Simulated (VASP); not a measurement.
Computed with PBE GGA, VASP's PBE PAW potentials (set 64) (plane waves; VASP).

The input files of a VASP run:

### KPOINTS
```
Automatic mesh
0
Gamma
9 9 9
0 0 0
```

POSCAR:
```
CeHg
1
    3.8415200000     0.0000000000     0.0000000000
    0.0000000000     3.8415200000     0.0000000000
    0.0000000000     0.0000000000     3.8415200000
Ce Hg
1 1
Direct
  0.0000000000   0.0000000000   0.0000000000
  0.5000000000   0.5000000000   0.5000000000
```

### INCAR
```
MAGMOM=0 0
EDIFF=1E-6   ! SCF stop (eV)
SIGMA=0.1
ISMEAR=1
SYSTEM=CeHg
ENCUT=400   ! plane-wave cut-off (eV)
ISPIN=2
ISIF=2   ! forces and stress, cell fixed
ALGO=Normal   ! blocked Davidson
LCHARG=.FALSE.
LMAXMIX=6   ! l cut-off of mixed one-centre charges
LREAL=.FALSE.   ! projection in real space or not
LORBIT=10
LASPH=.TRUE.   ! aspherical one-centre terms
LWAVE=.FALSE.
GGA=PE   ! PBE
PREC=Accurate
NELM=100   ! most electronic steps
```

POTCAR, in this order: Ce Hg (PBE.64 set). Program: vasp_std.

The run wrote:

**OUTCAR**
```
 ion  position               nearest neighbor table
   1  0.000  0.000  0.000-   2 3.33   2 3.33   2 3.33   2 3.33   2 3.33   2 3.33   2 3.33   2 3.33
  LATTYP: Found a simple cubic cell.
 ALAT       =     3.8415200000
 Subroutine PRICEL returns:
 Original cell was already a primitive cell.
 Subroutine GETGRP returns: Found 48 space group operations
The static configuration has the point symmetry O_h .
The dynamic configuration has the point symmetry O_h .
The overall configuration has the point symmetry O_h .
 Subroutine INISYM returns: Found 48 space group operations
 Subroutine IBZKPT returns following result:
 Found     35 irreducible k-points:

 Following reciprocal coordinates:
            Coordinates               Weight
  0.000000  0.000000  0.000000      1.000000
  0.111111  0.000000  0.000000      6.000000
  0.222222  0.000000  0.000000      6.000000
  0.333333  0.000000  0.000000      6.000000
  0.444444  0.000000  0.000000      6.000000
  0.111111  0.111111  0.000000     12.000000
  0.222222  0.111111  0.000000     24.000000
  0.333333  0.111111  0.000000     24.000000
  0.444444  0.111111  0.000000     24.000000
  0.222222  0.222222  0.000000     12.000000
  0.333333  0.222222  0.000000     24.000000
  0.444444  0.222222  0.000000     24.000000
  0.333333  0.333333  0.000000     12.000000
  0.444444  0.333333  0.000000     24.000000
  0.444444  0.444444  0.000000     12.000000
  0.111111  0.111111  0.111111      8.000000
  0.222222  0.111111  0.111111     24.000000
  0.333333  0.111111  0.111111     24.000000
  0.444444  0.111111  0.111111     24.000000
  0.222222  0.222222  0.111111     24.000000
  0.333333  0.222222  0.111111     48.000000
  0.444444  0.222222  0.111111     48.000000
  0.333333  0.333333  0.111111     24.000000
  0.444444  0.333333  0.111111     48.000000
  0.444444  0.444444  0.111111     24.000000
  0.222222  0.222222  0.222222      8.000000
  0.333333  0.222222  0.222222     24.000000
  0.444444  0.222222  0.222222     24.000000
  0.333333  0.333333  0.222222     24.000000
  0.444444  0.333333  0.222222     48.000000
  0.444444  0.444444  0.222222     24.000000
  0.333333  0.333333  0.333333      8.000000
  0.444444  0.333333  0.333333     24.000000
  0.444444  0.444444  0.333333     24.000000
  0.444444  0.444444  0.444444      8.000000
   k-points           NKPTS =     35   k-points in BZ     NKDIM =     35   number of bands    NBANDS=     16
   number of dos      NEDOS =    301   number of ions     NIONS =      2
   total plane-waves  NPLWV =  21952
   dimension x,y,z NGX =    28 NGY =   28 NGZ =   28
   dimension x,y,z NGXF=    56 NGYF=   56 NGZF=   56
   ions per type =               1   1
   PREC   = accura    normal or accurate (medium, high low for compatibility)
   ISTART =      0    job   : 0-new  1-cont  2-samecut
   ICHARG =      2    charge: 1-file 2-atom 10-const
   ISPIN  =      2    spin polarized calculation?
   LNONCOLLINEAR =      F non collinear calculations
   LSORBIT =      F    spin-orbit coupling
   INIWAV =      1    electr: 0-lowe 1-rand  2-diag
   ENCUT  =  400.0 eV  29.40 Ry    5.42 a.u.   6.26  6.26  6.26*2*pi/ulx,y,z
   NELM   =    100;   NELMIN=  2; NELMDL= -5     # of ELM steps
   EDIFF  = 0.1E-05   stopping-criterion for ELM
   LREAL  =      F    real-space projection
   NLSPLINE    = F    spline interpolate recip. space projectors
   LMAXMIX     =    6 max onsite mixed and CHGCAR
   VOSKOWN=      0    Vosko Wilk Nusair interpolation
   EDIFFG = 0.1E-04   stopping-criterion for IOM
   NSW    =      0    number of steps for IOM
   NBLOCK =      1;   KBLOCK =      1    inner block; outer block
   IBRION =     -1    ionic relax: 0-MD 1-quasi-New 2-CG
...
```

OSZICAR:
```
       N       E                     dE             d eps       ncg     rms          rms(c)
DAV:   1     0.184860740184E+03    0.18486E+03   -0.93075E+03  2240   0.148E+03
DAV:   2     0.164607741337E+02   -0.16840E+03   -0.16551E+03  3112   0.258E+02
DAV:   3    -0.611914154765E+01   -0.22580E+02   -0.22422E+02  3000   0.109E+02
DAV:   4    -0.697558464851E+01   -0.85644E+00   -0.83769E+00  3600   0.231E+01
DAV:   5    -0.705278490314E+01   -0.77200E-01   -0.72873E-01  3456   0.488E+00    0.463E+00
DAV:   6    -0.689761391236E+01    0.15517E+00   -0.59838E+00  3224   0.158E+01    0.684E+00
DAV:   7    -0.676983160549E+01    0.12778E+00   -0.55894E+00  3160   0.932E+00    0.465E+00
DAV:   8    -0.666505033317E+01    0.10478E+00   -0.27548E+00  3232   0.655E+00    0.356E+00
DAV:   9    -0.662768504240E+01    0.37365E-01   -0.10645E+00  3136   0.384E+00    0.225E+00
DAV:  10    -0.661502878563E+01    0.12656E-01   -0.49668E-02  4000   0.107E+00    0.179E+00
DAV:  11    -0.660887701472E+01    0.61518E-02   -0.20862E-02  3184   0.455E-01    0.543E-01
DAV:  12    -0.660916339867E+01   -0.28638E-03   -0.84839E-03  3080   0.341E-01    0.331E-01
DAV:  13    -0.661256806174E+01   -0.34047E-02   -0.52948E-03  3160   0.270E-01    0.617E-01
DAV:  14    -0.661122636939E+01    0.13417E-02   -0.25996E-03  3336   0.199E-01    0.717E-01
DAV:  15    -0.660838869597E+01    0.28377E-02   -0.33864E-02  3136   0.582E-01    0.226E-01
DAV:  16    -0.660841707841E+01   -0.28382E-04   -0.12077E-02  3280   0.403E-01    0.151E-01
DAV:  17    -0.660814380798E+01    0.27327E-03   -0.19935E-03  3552   0.194E-01    0.817E-02
DAV:  18    -0.660814687888E+01   -0.30709E-05   -0.33710E-05  3664   0.437E-02    0.671E-02
DAV:  19    -0.660811617272E+01    0.30706E-04   -0.17771E-04  3416   0.510E-02    0.155E-02
DAV:  20    -0.660811574830E+01    0.42441E-06    0.12941E-05  3504   0.179E-02    0.135E-02
DAV:  21    -0.660811169379E+01    0.40545E-05    0.16479E-05  2488   0.907E-03    0.115E-02
DAV:  22    -0.660810843819E+01    0.32556E-05    0.66846E-06  3224   0.136E-02    0.610E-03
DAV:  23    -0.660810671122E+01    0.17270E-05    0.15619E-05  2112   0.402E-03    0.240E-03
DAV:  24    -0.660810535721E+01    0.13540E-05    0.13141E-05  2088   0.259E-03    0.115E-03
DAV:  25    -0.660810415385E+01    0.12034E-05    0.11867E-05  2040   0.198E-03    0.737E-04
DAV:  26    -0.660810308167E+01    0.10722E-05    0.10646E-05  1952   0.154E-03    0.518E-04
DAV:  27    -0.660810187183E+01    0.12098E-05    0.12136E-05  1920   0.105E-03    0.809E-04
DAV:  28    -0.660810099357E+01    0.87826E-06    0.87674E-06  1912   0.813E-04
   1 F= -.66081010E+01 E0= -.66125639E+01  d E =0.133887E-01  mag=    -0.0158
```

### OUTCAR
```
------------------------ aborting loop because EDIFF is reached ----------------------------------------
  FORCE on cell =-STRESS in cart. coord.  units (eV):
  Direction    XX          YY          ZZ          XY          YZ          ZX
  --------------------------------------------------------------------------------------
  Total       -0.5544566     -0.5544566     -0.5544566      0.0000000      0.0000000     -0.0000000
  in kB      -15.6699942    -15.6699942    -15.6699942      0.0000000      0.0000000     -0.0000000
  external PRESSURE =     -15.6699942 kB  Pullay stress =       0.0000000 kB
  volume of cell :       56.69
      direct lattice vectors                 reciprocal lattice vectors
     3.841520000  0.000000000  0.000000000     0.260313626  0.000000000  0.000000000
     0.000000000  3.841520000  0.000000000     0.000000000  0.260313626  0.000000000
     0.000000000  0.000000000  3.841520000     0.000000000  0.000000000  0.260313626
 POSITION                                       TOTAL-FORCE (eV/Angst)
 -----------------------------------------------------------------------------------
      0.00000      0.00000      0.00000         0.000000      0.000000      0.000000
      1.92076      1.92076      1.92076         0.000000      0.000000      0.000000
 -----------------------------------------------------------------------------------
    total drift:                                0.000000      0.000000      0.000000
  FREE ENERGIE OF THE ION-ELECTRON SYSTEM (eV)
  ---------------------------------------------------
  free  energy   TOTEN  =        -6.6081009936 eV

  energy  without entropy=       -6.6214896921  energy(sigma->0) =       -6.61256389

 total charge

# of ion       s       p       d       f       tot
--------------------------------------------------
    1        2.038   5.680   0.780   1.052   9.550
    2        0.906   0.423   9.236   0.000  10.564
--------------------------------------------------
tot          2.944   6.103  10.016   1.052  20.114

 magnetization (x)

# of ion       s       p       d       f       tot
--------------------------------------------------
    1        0.000  -0.000  -0.003  -0.011  -0.013
    2        0.000   0.001  -0.002   0.000  -0.000
--------------------------------------------------
tot          0.000   0.001  -0.004  -0.011  -0.014
```
(Selected blocks of OUTCAR.)

The structure comes from a computed database's CeHg entry (Pm-3m); how it stands against other phases isn't given here. The cell was not relaxed at this level. Both moments started at zero and the run ended nearly non-magnetic; a magnetic state with a cerium 4f moment may lie lower, and this run doesn't rule it out. The run is one of a series of settings (MAGMOM = 0 0 against the base run), some of them coarse on purpose. VASP warned that the highest band is occupied, so more bands are needed.
